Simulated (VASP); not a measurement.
# In2SeS (an interface model) in VASP: single point with PBEsol+D4

Aim: the single point of In2SeS (an interface model) with PBEsol+D4.

All numbers are computed with VASP 6.6.1; they aren't measurements. Logs are shortened: lines on timing, memory, paths and dates and some standing lists are left out, and cuts for length are marked.

## 1. The structure

The cell holds a interface, 8 atoms: a = 3.892 Å, b = 3.892 Å, c = 28.760 Å, α = 90.00°, β = 90.00°, γ = 120.00°.

The cell was built by a generator and needn't be a form met in nature.

## 2. Single point, PBEsol+D4

Input file INCAR:

```
  PREC = Accurate
  ENCUT = 520
  EDIFF = 1E-7
  ISMEAR = 0
  SIGMA = 0.04
  LREAL = False
  LASPH = True
  NELM = 100
  ALGO = Fast
  ISIF = 2
  LWAVE = False
  LCHARG = True
  LDIPOL = True
  IDIPOL = 3
  DIPOL = 0.5 0.5 0.501
  GGA = PS
  IVDW = 13
  LELF = True
  LVHAR = True
  LVACPOTAV = True
  NBANDS = 48
```

Input file KPOINTS:

```
Automatic mesh
0
Gamma
  12 12 1
```

Input file POSCAR:

```
In2SeS
1.0
    3.8924619657      0.0000000000      0.0000000000
   -1.9462309829      3.3709709455      0.0000000000
    0.0000000000      0.0000000000     28.7600000000
Se In S
2 4 2
Direct
    0.6666666667      0.3333333333      0.2532250558
    0.6666666667      0.3333333333      0.4419036099
    0.3333333333      0.6666666667      0.2996461977
    0.3333333333      0.6666666667      0.3954520361
    0.3333333333      0.6666666667      0.6070780609
    0.3333333333      0.6666666667      0.7033670542
    0.6666666667      0.3333333333      0.5669831640
    0.6666666667      0.3333333333      0.7434713859
```

Potentials or basis: VASP PAW PBE potentials, release 64 (Se, In_d, S).

The run is started by

```console
$ cat potpaw_PBE.64/Se/POTCAR potpaw_PBE.64/In_d/POTCAR potpaw_PBE.64/S/POTCAR > POTCAR
$ mpirun -np 1 vasp_std > vasp.out
```

OUTCAR:

```text
PREC = Accurate
   ENCUT = 520
   EDIFF = 1E-7
   ISMEAR = 0
   LREAL = False
   LASPH = True
   NELM = 100
   ISIF = 2
   GGA = PS
   IVDW = 13

 ion  position               nearest neighbor table
   1  0.667  0.333  0.253-   3 2.61   3 2.61   3 2.61
   2  0.667  0.333  0.442-   4 2.61   4 2.61   4 2.61
   3  0.333  0.667  0.300-   1 2.61   1 2.61   1 2.61   4 2.76
   4  0.333  0.667  0.395-   2 2.61   2 2.61   2 2.61   3 2.76
   5  0.333  0.667  0.607-   7 2.53   7 2.53   7 2.53   6 2.77
   6  0.333  0.667  0.703-   8 2.53   8 2.53   8 2.53   5 2.77
   7  0.667  0.333  0.567-   5 2.53   5 2.53   5 2.53
   8  0.667  0.333  0.743-   6 2.53   6 2.53   6 2.53

  LATTYP: Found a hexagonal cell.
 ALAT       =     3.8924619657
 C/A-ratio  =     7.3886399542

  Lattice vectors:

 A1 = (   3.8924619657,   0.0000000000,   0.0000000000)
 A2 = (  -1.9462309829,   3.3709709455,   0.0000000000)
 A3 = (   0.0000000000,   0.0000000000,  28.7600000000)

Analysis of symmetry for initial positions (statically):
=====================================================================
 Subroutine PRICEL returns:
 Original cell was already a primitive cell.

 Routine SETGRP: Setting up the symmetry group for a
 hexagonal supercell.

 Subroutine GETGRP returns: Found  6 space group operations
 (whereof  6 operations were pure point group operations)
 out of a pool of 24 trial point group operations.

The static configuration has the point symmetry C_3v.

Analysis of symmetry for dynamics (positions and initial velocities):
=====================================================================
 Subroutine PRICEL returns:
 Original cell was already a primitive cell.

 Routine SETGRP: Setting up the symmetry group for a
 hexagonal supercell.

 Subroutine GETGRP returns: Found  6 space group operations
 (whereof  6 operations were pure point group operations)
 out of a pool of 24 trial point group operations.

The dynamic configuration has the point symmetry C_3v.

 Subroutine INISYM returns: Found  6 space group operations
 (whereof  6 operations are pure point group operations),
 and found     1 'primitive' translations

----------------------------------------------------------------------------------------

                                     Primitive cell

  volume of cell :     377.3708

  direct lattice vectors                    reciprocal lattice vectors
     3.892461966  0.000000000  0.000000000     0.256906813  0.148325218  0.000000000
    -1.946230983  3.370970945  0.000000000     0.000000000  0.296650436  0.000000000
     0.000000000  0.000000000 28.760000000     0.000000000  0.000000000  0.034770515

  length of vectors
     3.892461966  3.892461966 28.760000000     0.296650436  0.296650436  0.034770515

  position of ions in fractional coordinates (direct lattice)
     0.666666667  0.333333333  0.253225056
     0.666666667  0.333333333  0.441903610
     0.333333333  0.666666667  0.299646198
     0.333333333  0.666666667  0.395452036
     0.333333333  0.666666667  0.607078061
     0.333333333  0.666666667  0.703367054
     0.666666667  0.333333333  0.566983164
     0.666666667  0.333333333  0.743471386

  ion indices of the primitive-cell ions
   primitive index   ion index
                 1           1
                 2           2
                 3           3
                 4           4
                 5           5
                 6           6
                 7           7
                 8           8

----------------------------------------------------------------------------------------

 KPOINTS: Automatic mesh

Automatic generation of k-mesh.
 Grid dimensions read from file:
 generate k-points for:   12   12    1

 Generating k-lattice:

  Cartesian coordinates                     Fractional coordinates (reciprocal lattice)
     0.021408901  0.012360435  0.000000000     0.083333333 -0.000000000  0.000000000
     0.000000000  0.024720870  0.000000000     0.000000000  0.083333333  0.000000000
     0.000000000  0.000000000  0.034770515     0.000000000  0.000000000  1.000000000

  Length of vectors
     0.024720870  0.024720870  0.034770515

  Shift w.r.t. Gamma in fractional coordinates (k-lattice)
     0.000000000  0.000000000  0.000000000

 Subroutine IBZKPT returns following result:
 ===========================================

 Found     19 irreducible k-points:

 Following reciprocal coordinates:
            Coordinates               Weight
  0.000000  0.000000  0.000000      1.000000
  0.083333  0.000000  0.000000      6.000000
  0.166667 -0.000000  0.000000      6.000000
  0.250000  0.000000  0.000000      6.000000
  0.333333  0.000000  0.000000      6.000000
  0.416667 -0.000000  0.000000      6.000000
[... 11 lines left out ...]
  0.333333  0.250000  0.000000     12.000000
  0.333333  0.333333  0.000000      2.000000
   k-points           NKPTS =     19   k-points in BZ     NKDIM =     19   number of bands    NBANDS=     48
   number of dos      NEDOS =    301   number of ions     NIONS =      8
   total plane-waves  NPLWV = 194400
   dimension x,y,z NGX =    30 NGY =   30 NGZ =  216
   dimension x,y,z NGXF=    60 NGYF=   60 NGZF=  432
   ions per type =               2   4   2
   NGX,Y,Z   is equivalent  to a cutoff of  12.81, 12.81, 12.49 a.u.
   NGXF,Y,Z  is equivalent  to a cutoff of  25.63, 25.63, 24.97 a.u.
 SYSTEM =  unknown system
   PREC   = accura    normal or accurate (medium, high low for compatibility)
   ISTART =      0    job   : 0-new  1-cont  2-samecut
   ICHARG =      2    charge: 1-file 2-atom 10-const
   ISPIN  =      1    spin polarized calculation?
   LNONCOLLINEAR =      F non collinear calculations
   LSORBIT =      F    spin-orbit coupling
   LASPH  =      T    aspherical Exc in radial PAW
   ENCUT  =  520.0 eV  38.22 Ry    6.18 a.u.   7.24  7.24 53.47*2*pi/ulx,y,z
   NELM   =    100;   NELMIN=  2; NELMDL= -5     # of ELM steps
   EDIFF  = 0.1E-06   stopping-criterion for ELM
   LREAL  =      F    real-space projection
   EDIFFG = 0.1E-05   stopping-criterion for IOM
   NSW    =      0    number of steps for IOM
   IBRION =     -1    ionic relax: 0-MD 1-quasi-New 2-CG
   NFREE  =      0    steps in history (QN), initial steepest desc. (CG)
   ISIF   =      2    stress and relaxation
   ISYM   =      2    0-nonsym 1-usesym 2-fastsym
   POTIM  = 0.5000    time-step for ionic-motion
   TEBEG  =    0.0;   TEEND  =   0.0 temperature during run
   PSTRESS=    0.0 pullay stress
   NELECT =      76.0000    total number of electrons
   NUPDOWN=      -1.0000    fix difference up-down
   EMIN   =  10.00;   EMAX   =-10.00  energy-range for DOS
   EFERMI =   0.00;   METHOD = LEGACY
   ISMEAR =     0;   SIGMA  =   0.04  broadening in eV -4-tet -1-fermi 0-gaus
   EFERMI_NEDOS =   21; number of points for ismear=-14 and -15
   IALGO  =     68    algorithm
   IMIX   =      4    mixing-type and parameters
     AMIX     =   0.40;   BMIX     =  1.00
     AMIX_MAG =   1.60;   BMIX_MAG =  1.00
  volume/ion in A,a.u.               =      47.17       318.33
  Fermi-wavevector in a.u.,A,eV,Ry     =   0.959599  1.813380 12.528665  0.920831
  Thomas-Fermi vector in A             =   2.088810
   LORBIT       =      0    0 simple, 1 ext, 2 COOP (PROOUT), +10 PAW based schemes
   GGA     = PS    functional components
   LHFCALC =     F    Hartree Fock is set to
   AEXX    =    0.0000 exact exchange contribution
   IVDW    =    13    specifies the selected vdW correction
   LEPSILON=     F    determine dielectric tensor
   LRPA    =     F    only Hartree local field effects (RPA)
 non-spin polarized calculation
 RMM-DIIS sequential band-by-band and
 Gauss-broadening in eV      SIGMA  =   0.04
  energy-cutoff  :      520.00
  volume of cell :      377.37
 maximum number of plane-waves:     10186
 NGX is ok and might be reduce to    30
   NGX = 15   NGY = 15   NGZ =107

 dipolmoment           0.000000      0.000000      0.000028 electrons x Angstroem

 number of electron      76.0000023 magnetization

 dipolmoment           0.000000      0.000000     -0.001482 electrons x Angstroem

 Free energy of the ion-electron system (eV)
  ---------------------------------------------------
  ext. energy  EPLUGINS =         0.00000000
  ---------------------------------------------------
  free energy    TOTEN  =       -32.29000387 eV

  energy without entropy =      -32.29000387  energy(sigma->0) =      -32.29000387

 E-fermi :  -0.0409     XC(G=0):  -5.7016

 val. band max:       -0.2667730869   @ k =   0.0833   0.0833   0.0000
 cond. band min:       1.0194796045   @ k =   0.0000   0.0000   0.0000
 fundamental gap:      1.2862526913
 Fermi energy:        -0.0409035432

 k-point     1 :       0.0000    0.0000    0.0000
  band No.  band energies     occupation
      1     -14.6197      2.00000
      2     -14.4010      2.00000
      3     -14.4010      2.00000
      4     -14.3165      2.00000
      5     -14.3165      2.00000
      6     -14.2861      2.00000
[... 40 lines left out ...]
     47       5.2933      0.00000
     48       5.4495      0.00000

 k-point     2 :       0.0833    0.0000    0.0000
  band No.  band energies     occupation
      1     -14.6214      2.00000
      2     -14.4287      2.00000
      3     -14.3983      2.00000
      4     -14.3664      2.00000
      5     -14.3098      2.00000
      6     -14.2859      2.00000
[... 40 lines left out ...]
     47       5.3623      0.00000
     48       5.5387      0.00000

 k-point     3 :       0.1667   -0.0000    0.0000
  band No.  band energies     occupation
      1     -14.6349      2.00000
      2     -14.4830      2.00000
      3     -14.4588      2.00000
      4     -14.3924      2.00000
      5     -14.2943      2.00000
      6     -14.2926      2.00000
[... 805 lines left out ...]
     47       5.5201      0.00000
     48       6.1132      0.00000

 k-point    19 :       0.3333    0.3333    0.0000
  band No.  band energies     occupation
      1     -14.7826      2.00000
      2     -14.6920      2.00000
      3     -14.5116      2.00000
      4     -14.4647      2.00000
      5     -14.4178      2.00000
      6     -14.3597      2.00000
[... 40 lines left out ...]
     47       5.8793      0.00000
     48       6.4444      0.00000

------------------------ aborting loop because EDIFF is reached ----------------------------------------

  DFT-D4 for vdW energy calculation

  Edisp (eV):   -1.22868

  FORCE on cell =-STRESS in cart. coord.  units (eV):
  Direction    XX          YY          ZZ          XY          YZ          ZX
  --------------------------------------------------------------------------------------
  -------------------------------------------------------------------------------------
  Total      -0.08934    -0.08934     0.01051     0.00000     0.00000     0.00000
  in kB      -0.37931    -0.37931     0.04461     0.00000     0.00000     0.00000
  external pressure =       -0.24 kB  Pullay stress =        0.00 kB

 VOLUME and BASIS-vectors are now :
 -----------------------------------------------------------------------------
  energy-cutoff  :      520.00
  volume of cell :      377.37
      direct lattice vectors                 reciprocal lattice vectors
     3.892461966  0.000000000  0.000000000     0.256906813  0.148325218  0.000000000
    -1.946230983  3.370970945  0.000000000     0.000000000  0.296650436  0.000000000
     0.000000000  0.000000000 28.760000000     0.000000000  0.000000000  0.034770515

 POSITION                                       TOTAL-FORCE (eV/Angst)
 -----------------------------------------------------------------------------------
      1.94623      1.12366      7.28275        -0.000000      0.000000     -0.020788
      1.94623      1.12366     12.70915         0.000000     -0.000000      0.018985
     -0.00000      2.24731      8.61782        -0.000000      0.000000      0.017846
     -0.00000      2.24731     11.37320        -0.000000     -0.000000     -0.018810
     -0.00000      2.24731     17.45957        -0.000000      0.000000      0.009031
     -0.00000      2.24731     20.22884        -0.000000     -0.000000     -0.008475
      1.94623      1.12366     16.30644        -0.000000      0.000000     -0.006819
      1.94623      1.12366     21.38224         0.000000     -0.000000      0.009030
 -----------------------------------------------------------------------------------
    total drift:                               -0.000000      0.000000      0.000381

  FREE ENERGIE OF THE ION-ELECTRON SYSTEM (eV)
  ---------------------------------------------------
  free  energy   TOTEN  =       -33.5186849263 eV

  energy  without entropy=      -33.5186849263  energy(sigma->0) =      -33.51868493

 vacuum level on the upper side and lower side of the slab         5.670         5.690
```

Wall time 22 min (1 thread of AMD EPYC 7R43 (Zen 3), shared host); peak memory 0.62 GiB.

Results:

```yaml
Free_energy: -33.5187 eV
Largest_force: 0.021 eV/Å
Band_gap_on_the_k_mesh: 1.29 eV, indirect (least direct gap 1.35 eV)
Dispersion_energy_per_atom: -0.154 eV
Ionisation_potential_of_the_upper_face: 5.94 eV
```

Forces in eV/Å, atoms in the order of the input:
```
Se   0.000  0.000 -0.021
Se   0.000  0.000  0.019
In   0.000  0.000  0.018
In   0.000  0.000 -0.019
In   0.000  0.000  0.009
In   0.000  0.000 -0.008
S    0.000  0.000 -0.007
S    0.000  0.000  0.009
```

Levels at points of the mesh, in eV from the valence-band top:
| k point | band 35 | band 36 | band 37 | band 38 | band 39 | band 40 | band 41 | band 42 |
| --- | --- | --- | --- | --- | --- | --- | --- | --- |
| (0.00, 0.00, 0.00) | -0.28 | -0.20 | -0.20 | -0.07 | 1.29 | 2.00 | 2.63 | 3.13 |
| (0.50, 0.00, 0.00) | -1.46 | -1.29 | -1.27 | -1.05 | 1.89 | 2.21 | 2.30 | 2.48 |

Caveat: the PAW data sets were made with another functional, which shifts forces and pressure a little; spin-orbit coupling is left out, which moves the levels of the heavy elements.
